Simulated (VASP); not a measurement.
Computed with PBEsol GGA, VASP's PBE PAW potentials (set 64) (plane waves; VASP).

The input files of a VASP run:

### POSCAR
```
EuS
1
    0.0000000000     2.8885940518     2.8885940518
    2.8885940518     0.0000000000     2.8885940518
    2.8885940518     2.8885940518     0.0000000000
Eu S
1 1
Direct
  0.0000000000   0.0000000000   0.0000000000
  0.5000000000   0.5000000000   0.5000000000
```

File KPOINTS:
```
Automatic mesh
0
Gamma
14 14 14
0 0 0
```

INCAR:
```
SYSTEM=EuS
PREC=Accurate; ENCUT=400; LREAL=.FALSE.
LASPH=.TRUE.; NBANDS=33
EDIFF=1E-7; NELM=100; ALGO=Normal
LMAXMIX=6
ISMEAR=0; SIGMA=0.01
GGA=PS
LWAVE=.FALSE.; LCHARG=.FALSE.; NEDOS=1001
LOPTICS=.TRUE.; CSHIFT=0.1
```

POTCAR, in this order: Eu_2 S (PBE.64 set). Program: vasp_std.

The 4f electrons are frozen in the core of the lanthanide potential, so 4f levels, which can set the real gap, and their magnetism are missing.

Question: Estimate the energy per atom (σ→0), band gap (on the k-mesh).

Answer: 
```
Property                              Result
------------------------  ------------------
energy per atom (σ→0)     -546.6 kJ/mol-atom
band gap (on the k-mesh)             1.73 eV
```

OSZICAR:
```
...
DAV:   8    -0.113306981170E+02    0.25893E-02   -0.69450E-03 10861   0.358E-01    0.174E-01
DAV:   9    -0.113309183944E+02   -0.22028E-03   -0.78484E-04  8262   0.986E-02    0.145E-01
DAV:  10    -0.113309728695E+02   -0.54475E-04   -0.36637E-05  9727   0.242E-02    0.443E-02
DAV:  11    -0.113309739364E+02   -0.10669E-05   -0.79325E-06 10704   0.122E-02    0.237E-02
DAV:  12    -0.113309737511E+02    0.18532E-06   -0.95785E-07 10719   0.430E-03    0.348E-03
DAV:  13    -0.113309737693E+02   -0.18239E-07   -0.83408E-08  7005   0.951E-04
   1 F= -.11330974E+02 E0= -.11330974E+02  d E =-.385030E-22
 imaginary and real dielectric function
```

The compound is EuS in the rock salt structure. It was relaxed first, which changed the volume by -9 %. That leaves the cell markedly smaller than that of real EuS, a miss of this frozen-4f setup, and the gap is that of the too small cell.
